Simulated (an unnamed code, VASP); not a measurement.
# Two plane-wave programs on InBiF2

```
In Bi F
1.0
     5.12194    0.00000    0.00000
    -2.56097    4.43573    0.00000
     0.00000    0.00000   33.81333
In Bi F
1 1 2
Cartesian
  0.0000 2.9572 16.2427
  2.5610 1.4786 15.7530
  0.0000 2.9572 18.2352
  2.5610 1.4786 13.7090
```

The cell was built by a generator and needn't be a form met in nature.

Alike in both runs: functional PBE; dispersion D3(BJ); k mesh 12 × 12 × 1; occupations gaussian, width 0.1 eV; no spin polarisation.

The unnamed code relaxed the structure, and its values are those at the end. VASP's run is a single point on that final structure, the one shown.

```csv
,VASP,unnamed code
version,VASP 6.6.1,unnamed code
potentials or method,"VASP PAW PBE potentials, release 64 (In_d, Bi_d, F)","scalar-relativistic, plane waves, PAW"
plane-wave cutoff (eV),520,420
valence electrons in the cell,42,42
```

```csv
,VASP,unnamed code,unnamed code less VASP
gap on the k mesh at the Fermi level (eV),none,none,-
rms of the force components (eV/Å),0.070,0.001,-0.0697
```

A gap of «none» marks a metal or a gap that the smearing closes. The unnamed code warned: «slab_cell_height_set».

Caveats: spin-orbit coupling is left out, which moves the levels of the heavy elements.

How long it took:

|  | unnamed code | VASP |
| --- | --- | --- |
| wall time | 11 min | not given |
| run on | 1 thread | 1 core |
| processor | Intel Xeon Platinum 8375C (Ice Lake) | Intel Xeon 6975P-C (Granite Rapids) |
| launch command | `dft run input.yaml --threads 1 --pin off --max-ram 3072MiB --backend cpu --events-out ev --progress --plain --runs-dir out` | `mpirun -np 1 vasp_std > vasp.out` |

Each time is that of a single run on a shared host, so it is rough. The unnamed code's time covers its whole relaxation, of 13 steps. The unnamed code was a development build.
